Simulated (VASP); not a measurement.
Set up this calculation in VASP 6.6.1, as the native input.

| Property | Result |
| --- | --- |
| Task | single point |
| Functional | PBE |
| Dispersion | D3(BJ) |
| Potentials or basis | VASP PAW PBE potentials, release 64 (Na_pv, As, Fe) |
| Cutoff | 520 eV |
| k mesh | 10 × 10 × 1 |
| Occupations | gaussian, width 0.05 eV |
| Spin | no spin polarisation |
| Dipole correction | yes |
| Further INCAR settings | ALGO = Fast; EDIFF = 1e-06; NBANDS = 29 |

The structure of NaFeAs lies in POSCAR:

```
NaFeAs
1.0
    3.8150683777      0.0000000000      0.0000000000
    0.0000000000      3.8150683777      0.0000000000
    0.0000000000      0.0000000000     22.9800000000
Na As Fe
2 2 2
Direct
    0.0000000000      0.5000000000      0.3934213897
    0.5000000000      0.0000000000      0.6065786823
    0.5000000000      0.0000000000      0.4423022281
    0.0000000000      0.5000000000      0.5576977311
    0.0000000000      0.0000000000      0.4999999843
    0.5000000000      0.5000000000      0.4999999843
```

The cell was built by a generator and needn't be a form met in nature.

The input as run:

INCAR

```
SYSTEM = NaFeAs
ALGO = Fast ; DIPOL = 0.5 0.5 0.500
EDIFF = 1E-6 ; ENCUT = 520
GGA = PE ; IDIPOL = 3
ISIF = 2 ; ISMEAR = 0
IVDW = 12 ; LASPH = .TRUE.
LCHARG = .TRUE. ; LDIPOL = .TRUE.
LELF = .TRUE. ; LREAL = .FALSE.
LVACPOTAV = .TRUE. ; LVHAR = .TRUE.
LWAVE = .FALSE. ; NBANDS = 29
NELM = 100 ; PREC = Accurate
SIGMA = 0.05
```

KPOINTS

```
k-points
0
G
  10 10 1
  0 0 0
```

Potentials or basis: VASP PAW PBE potentials, release 64 (Na_pv, As, Fe).

Launch:

```console
$ cat potpaw_PBE.64/Na_pv/POTCAR potpaw_PBE.64/As/POTCAR potpaw_PBE.64/Fe/POTCAR > POTCAR
$ mpirun -np 1 vasp_std > vasp.out
```

It gave:

| Quantity | Value |
| --- | --- |
| Largest force | 0.025 eV/Å |
| Band gap on the k mesh | none (metal or under the smearing width) |
| Dispersion energy per atom | -0.259 eV |
| Work function of the upper face | 2.12 eV |
| Work function of the lower face | 2.12 eV |

Run time: 3.2 min on 1 thread of AMD EPYC 9R45 96-Core Processor (Zen 5), with other jobs on the host, peak memory 0.45 GiB.
